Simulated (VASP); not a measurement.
# SrTl (Fm-3m) in VASP: single point with r2SCAN

Aim: the single point of SrTl with r2SCAN.

Everything below comes from runs of VASP 6.6.1. Logs are shortened: lines on timing, memory, paths and dates and some standing lists are left out, and cuts for length are marked.

**1. The cell of the first run**

Symmetry: Fm-3m, No. 225, cubic system. Conventional cell: a = 6.362 Å, b = 6.362 Å, c = 6.362 Å, α = 90.00°, β = 90.00°, γ = 90.00°. Sr (site symmetry m-3m) has 6 Tl at 3.18 Å within 4.2 Å. Tl (site symmetry m-3m) has 6 Sr at 3.18 Å within 4.2 Å.

**2. Single point, r2SCAN**

The input, POSCAR:

```
SrTl
1.0
    0.0000000000      3.1812030000      3.1812030000
    3.1812030000      0.0000000000      3.1812030000
    3.1812030000      3.1812030000      0.0000000000
Sr Tl
1 1
Direct
    0.0000000000      0.0000000000      0.0000000000
    0.5000000000      0.5000000000      0.5000000000
```

The input, INCAR.step1:

```
PREC = Accurate
ENCUT = 550
ISMEAR = -1
SIGMA = 0.1
LREAL = False
LASPH = True
NELM = 120
NBANDS = 18
GGA = PE
ALGO = Normal
EDIFF = 1E-5
LWAVE = True
LCHARG = False
GGA_COMPAT = False
```

The input, INCAR.step2:

```
PREC = Accurate
ENCUT = 550
EDIFF = 1E-6
ISMEAR = -1
SIGMA = 0.1
LREAL = False
LASPH = True
NELM = 120
ALGO = Normal
ISIF = 2
LWAVE = False
LCHARG = False
METAGGA = R2SCAN
LMIXTAU = True
NBANDS = 18
ISTART = 1
GGA_COMPAT = False
```

The input, KPOINTS:

```
regular mesh
0
Gamma
  5 5 5
```

Potentials or basis: VASP PAW PBE potentials, release 64 (Sr_sv, Tl_d).

Run with:

```sh
cat potpaw_PBE.64/Sr_sv/POTCAR potpaw_PBE.64/Tl_d/POTCAR > POTCAR
cp INCAR.step1 INCAR
mpirun -np 1 vasp_std > vasp.out
cp INCAR.step2 INCAR
mpirun -np 1 vasp_std > vasp.out
```

OUTCAR:

```text
PREC = Accurate
   ENCUT = 550
   EDIFF = 1E-6
   ISMEAR = -1
   LREAL = False
   LASPH = True
   NELM = 120
   ISIF = 2
   METAGGA = R2SCAN
   ISTART = 1

 ion  position               nearest neighbor table
   1  0.000  0.000  0.000-   2 3.18   2 3.18   2 3.18   2 3.18   2 3.18   2 3.18
   2  0.500  0.500  0.500-   1 3.18   1 3.18   1 3.18   1 3.18   1 3.18   1 3.18

  LATTYP: Found a face centered cubic cell.
 ALAT       =     6.3624060000

  Lattice vectors:

 A1 = (   0.0000000000,   3.1812030000,   3.1812030000)
 A2 = (   3.1812030000,   0.0000000000,   3.1812030000)
 A3 = (   3.1812030000,   3.1812030000,   0.0000000000)

Analysis of symmetry for initial positions (statically):
=====================================================================
 Subroutine PRICEL returns:
 Original cell was already a primitive cell.

 Routine SETGRP: Setting up the symmetry group for a
 face centered cubic supercell.

 Subroutine GETGRP returns: Found 48 space group operations
 (whereof 48 operations were pure point group operations)
 out of a pool of 48 trial point group operations.

The static configuration has the point symmetry O_h .

Analysis of symmetry for dynamics (positions and initial velocities):
=====================================================================
 Subroutine PRICEL returns:
 Original cell was already a primitive cell.

 Routine SETGRP: Setting up the symmetry group for a
 face centered cubic supercell.

 Subroutine GETGRP returns: Found 48 space group operations
 (whereof 48 operations were pure point group operations)
 out of a pool of 48 trial point group operations.

The dynamic configuration has the point symmetry O_h .

 Subroutine INISYM returns: Found 48 space group operations
 (whereof 48 operations are pure point group operations),
 and found     1 'primitive' translations

----------------------------------------------------------------------------------------

                                     Primitive cell

  volume of cell :      64.3879

  direct lattice vectors                    reciprocal lattice vectors
     0.000000000  3.181203000  3.181203000    -0.157173245  0.157173245  0.157173245
     3.181203000  0.000000000  3.181203000     0.157173245 -0.157173245  0.157173245
     3.181203000  3.181203000  0.000000000     0.157173245  0.157173245 -0.157173245

  length of vectors
     4.498900427  4.498900427  4.498900427     0.272232047  0.272232047  0.272232047

  position of ions in fractional coordinates (direct lattice)
     0.000000000  0.000000000  0.000000000
     0.500000000  0.500000000  0.500000000

  ion indices of the primitive-cell ions
   primitive index   ion index
                 1           1
                 2           2

----------------------------------------------------------------------------------------

 KPOINTS: regular mesh

Automatic generation of k-mesh.
 Grid dimensions read from file:
 generate k-points for:    5    5    5

 Generating k-lattice:

  Cartesian coordinates                     Fractional coordinates (reciprocal lattice)
    -0.031434649  0.031434649  0.031434649     0.200000000  0.000000000  0.000000000
     0.031434649 -0.031434649  0.031434649     0.000000000  0.200000000  0.000000000
     0.031434649  0.031434649 -0.031434649     0.000000000  0.000000000  0.200000000

  Length of vectors
     0.054446409  0.054446409  0.054446409

  Shift w.r.t. Gamma in fractional coordinates (k-lattice)
     0.000000000  0.000000000  0.000000000

 Subroutine IBZKPT returns following result:
 ===========================================

 Found     10 irreducible k-points:

 Following reciprocal coordinates:
            Coordinates               Weight
  0.000000  0.000000  0.000000      1.000000
  0.200000  0.000000  0.000000      8.000000
  0.400000  0.000000  0.000000      8.000000
  0.200000  0.200000  0.000000      6.000000
  0.400000  0.200000  0.000000     24.000000
 -0.400000  0.200000  0.000000     24.000000
 -0.200000  0.200000  0.000000     12.000000
  0.400000  0.400000  0.000000      6.000000
 -0.400000  0.400000  0.000000     12.000000
 -0.400000  0.400000  0.200000     24.000000
   k-points           NKPTS =     10   k-points in BZ     NKDIM =     10   number of bands    NBANDS=     18
   number of dos      NEDOS =    301   number of ions     NIONS =      2
   total plane-waves  NPLWV =  46656
   dimension x,y,z NGX =    36 NGY =   36 NGZ =   36
   dimension x,y,z NGXF=    72 NGYF=   72 NGZF=   72
   ions per type =               1   1
   NGX,Y,Z   is equivalent  to a cutoff of  13.30, 13.30, 13.30 a.u.
   NGXF,Y,Z  is equivalent  to a cutoff of  26.61, 26.61, 26.61 a.u.
 SYSTEM =  unknown system
   PREC   = accura    normal or accurate (medium, high low for compatibility)
   ISTART =      1    job   : 0-new  1-cont  2-samecut
   ICHARG =      0    charge: 1-file 2-atom 10-const
   ISPIN  =      1    spin polarized calculation?
   LNONCOLLINEAR =      F non collinear calculations
   LSORBIT =      F    spin-orbit coupling
   LASPH  =      T    aspherical Exc in radial PAW
   ENCUT  =  550.0 eV  40.42 Ry    6.36 a.u.   8.60  8.60  8.60*2*pi/ulx,y,z
   NELM   =    120;   NELMIN=  2; NELMDL=  0     # of ELM steps
   EDIFF  = 0.1E-05   stopping-criterion for ELM
   LREAL  =      F    real-space projection
   EDIFFG = 0.1E-04   stopping-criterion for IOM
   NSW    =      0    number of steps for IOM
   IBRION =     -1    ionic relax: 0-MD 1-quasi-New 2-CG
   NFREE  =      0    steps in history (QN), initial steepest desc. (CG)
   ISIF   =      2    stress and relaxation
   ISYM   =      2    0-nonsym 1-usesym 2-fastsym
   POTIM  = 0.5000    time-step for ionic-motion
   TEBEG  =    0.0;   TEEND  =   0.0 temperature during run
   PSTRESS=    0.0 pullay stress
   NELECT =      23.0000    total number of electrons
   NUPDOWN=      -1.0000    fix difference up-down
   EMIN   =  10.00;   EMAX   =-10.00  energy-range for DOS
   EFERMI =   0.00;   METHOD = LEGACY
   ISMEAR =    -1;   SIGMA  =   0.10  broadening in eV -4-tet -1-fermi 0-gaus
   EFERMI_NEDOS =   21; number of points for ismear=-14 and -15
   IALGO  =     38    algorithm
   IMIX   =      4    mixing-type and parameters
     AMIX     =   0.40;   BMIX     =  1.00
     AMIX_MAG =   1.60;   BMIX_MAG =  1.00
  volume/ion in A,a.u.               =      32.19       217.26
  Fermi-wavevector in a.u.,A,eV,Ry     =   1.161581  2.195069 18.357930  1.349270
  Thomas-Fermi vector in A             =   2.298151
   LORBIT       =      0    0 simple, 1 ext, 2 COOP (PROOUT), +10 PAW based schemes
   METAGGA = R2SCAN    functional components
   LHFCALC =     F    Hartree Fock is set to
   AEXX    =    0.0000 exact exchange contribution
   IVDW    =     0    specifies the selected vdW correction
   LEPSILON=     F    determine dielectric tensor
   LRPA    =     F    only Hartree local field effects (RPA)
 non-spin polarized calculation
  energy-cutoff  :      550.00
  volume of cell :       64.39
 maximum number of plane-waves:      1917
 NGX is ok and might be reduce to    36
   NGX = 17   NGY = 17   NGZ = 17

 number of electron      23.0000000 magnetization

 Free energy of the ion-electron system (eV)
  ---------------------------------------------------
  ext. energy  EPLUGINS =         0.00000000
  ---------------------------------------------------
  free energy    TOTEN  =       -68.42137560 eV

  energy without entropy =      -68.35520091  energy(sigma->0) =      -68.38828826

 E-fermi :   4.5561     XC(G=0):  -9.9795

 val. band max:        4.3811514639   @ k =   0.2000   0.2000   0.0000
 cond. band min:       4.6879906079   @ k =   0.4000   0.2000   0.0000
 fundamental gap:      0.3068391440
 Fermi energy:         4.5560551663

 k-point     1 :       0.0000    0.0000    0.0000
  band No.  band energies     occupation
      1     -32.4478      2.00000
      2     -13.8597      2.00000
      3     -13.8597      2.00000
      4     -13.8597      2.00000
      5      -8.0197      2.00000
      6      -8.0197      2.00000
[... 10 lines left out ...]
     17       8.9081      0.00000
     18       8.9081      0.00000

 k-point     2 :       0.2000    0.0000    0.0000
  band No.  band energies     occupation
      1     -32.4443      2.00000
      2     -13.9325      2.00000
      3     -13.8809      2.00000
      4     -13.8809      2.00000
      5      -7.9696      2.00000
      6      -7.9696      2.00000
[... 10 lines left out ...]
     17      11.2110      0.00000
     18      11.2111      0.00000

 k-point     3 :       0.4000    0.0000    0.0000
  band No.  band energies     occupation
      1     -32.4388      2.00000
      2     -14.0456      2.00000
      3     -13.9146      2.00000
      4     -13.9146      2.00000
      5      -7.8908      2.00000
      6      -7.8908      2.00000
[... 10 lines left out ...]
     17      10.5074      0.00000
     18      13.0607      0.00000

 k-point     4 :       0.2000    0.2000    0.0000
  band No.  band energies     occupation
      1     -32.4434      2.00000
      2     -13.9489      2.00000
      3     -13.8810      2.00000
      4     -13.8810      2.00000
      5      -8.0056      2.00000
      6      -7.9425      2.00000
[... 10 lines left out ...]
     17       9.8972      0.00000
     18      10.0553      0.00000

 k-point     5 :       0.4000    0.2000    0.0000
  band No.  band energies     occupation
      1     -32.4388      2.00000
      2     -14.0090      2.00000
      3     -13.9196      2.00000
      4     -13.9077      2.00000
      5      -7.9514      2.00000
      6      -7.9214      2.00000
[... 10 lines left out ...]
     17      11.1059      0.00000
     18      11.1345      0.00000

 k-point     6 :      -0.4000    0.2000    0.0000
  band No.  band energies     occupation
      1     -32.4369      2.00000
      2     -14.0315      2.00000
      3     -13.9408      2.00000
      4     -13.9238      2.00000
      5      -7.9320      2.00000
      6      -7.8815      2.00000
[... 10 lines left out ...]
     17      10.9388      0.00000
     18      11.7684      0.00000

 k-point     7 :      -0.2000    0.2000    0.0000
  band No.  band energies     occupation
      1     -32.4404      2.00000
      2     -13.9955      2.00000
      3     -13.9074      2.00000
      4     -13.9063      2.00000
      5      -7.9673      2.00000
      6      -7.8932      2.00000
[... 10 lines left out ...]
     17       9.8886      0.00000
     18      11.5371      0.00000

 k-point     8 :       0.4000    0.4000    0.0000
  band No.  band energies     occupation
      1     -32.4370      2.00000
      2     -14.0078      2.00000
      3     -13.9126      2.00000
      4     -13.9126      2.00000
      5      -7.9829      2.00000
      6      -7.9749      2.00000
[... 10 lines left out ...]
     17      10.3848      0.00000
     18      10.5788      0.00000

 k-point     9 :      -0.4000    0.4000    0.0000
  band No.  band energies     occupation
      1     -32.4358      2.00000
      2     -13.9921      2.00000
      3     -13.9561      2.00000
      4     -13.9226      2.00000
      5      -7.9821      2.00000
      6      -7.9396      2.00000
[... 10 lines left out ...]
     17      10.7604      0.00000
     18      10.8187      0.00000

 k-point    10 :      -0.4000    0.4000    0.2000
  band No.  band energies     occupation
      1     -32.4362      2.00000
      2     -13.9988      2.00000
      3     -13.9442      2.00000
      4     -13.9376      2.00000
      5      -7.9760      2.00000
      6      -7.9046      2.00000
[... 10 lines left out ...]
     17      10.3438      0.00000
     18      11.4336      0.00000

------------------------ aborting loop because EDIFF is reached ----------------------------------------

  FORCE on cell =-STRESS in cart. coord.  units (eV):
  Direction    XX          YY          ZZ          XY          YZ          ZX
  --------------------------------------------------------------------------------------
  -------------------------------------------------------------------------------------
  Total        3.1084570      3.1084570      3.1084570      0.0000000     -0.0000000      0.0000000
  in kB       77.3483942     77.3483942     77.3483942      0.0000000     -0.0000000      0.0000000
  external PRESSURE =      77.3483942 kB  Pullay stress =       0.0000000 kB

 VOLUME and BASIS-vectors are now :
 -----------------------------------------------------------------------------
  energy-cutoff  :      550.00
  volume of cell :       64.39
      direct lattice vectors                 reciprocal lattice vectors
     0.000000000  3.181203000  3.181203000    -0.157173245  0.157173245  0.157173245
     3.181203000  0.000000000  3.181203000     0.157173245 -0.157173245  0.157173245
     3.181203000  3.181203000  0.000000000     0.157173245  0.157173245 -0.157173245

 POSITION                                       TOTAL-FORCE (eV/Angst)
 -----------------------------------------------------------------------------------
      0.00000      0.00000      0.00000        -0.000000     -0.000000     -0.000000
      3.18120      3.18120      3.18120         0.000000      0.000000      0.000000
 -----------------------------------------------------------------------------------
    total drift:                                0.000000      0.000000      0.000000

  FREE ENERGIE OF THE ION-ELECTRON SYSTEM (eV)
  ---------------------------------------------------
  free  energy   TOTEN  =       -68.4213755976 eV

  energy  without entropy=      -68.3552009141  energy(sigma->0) =      -68.38828826
```

Run time: 40 s. Hardware: 1 thread of Intel Xeon 6975P-C (Granite Rapids), shared host; peak memory 0.21 GiB.

What came out:

```yaml
Free_energy: -68.4214 eV
Pressure: 7.7 GPa
Band_gap_on_the_k_mesh: zero (an odd number of electrons rules out a gap without spin polarisation)
```

Caveat: the cell stands under pressure; the PAW data sets were made with another functional, which shifts forces and pressure a little; spin-orbit coupling is left out, which moves the levels of the heavy elements.
